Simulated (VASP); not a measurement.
Input:

```yaml
crystal:
  lattice:
    - [2.26649, -3.92567, 0.00000]
    - [2.26649, 3.92567, 0.00000]
    - [0.00000, 0.00000, 5.94544]
  atoms:
    - { symbol: Te, position: [0.00000, 0.26716, 0.66667] }
    - { symbol: Te, position: [0.70737, 0.75831, 0.00000] }
    - { symbol: Te, position: [0.26716, 0.00000, 0.33333] }
```

Calculation: PBE GGA, VASP's PBE PAW potentials (set 64) (plane waves; VASP 6.6.1). Run with 480 eV cut-off, 6×6×4 Γ-centred mesh, Gaussian smearing of 0.050 eV, potentials Te.

Unless said otherwise, spin-orbit coupling is left out, though it shifts the bands of the heavy elements here.

Task: Predict the energy per atom (σ→0), largest force, band gap (on the k-mesh) with the smallest direct gap where there is one.

Result: 
```yaml
band gap (on the k-mesh): 0.13 eV
smallest direct gap (on the k-mesh): 0.18 eV
energy per atom (σ→0): -3.127 eV/atom
largest_force: 0.01825 Ry/bohr
```

The absolute energy has meaning only against runs of the same code, potentials and settings.

The compound is Te in the trig structure. This cell was strained or had an atom moved on purpose.
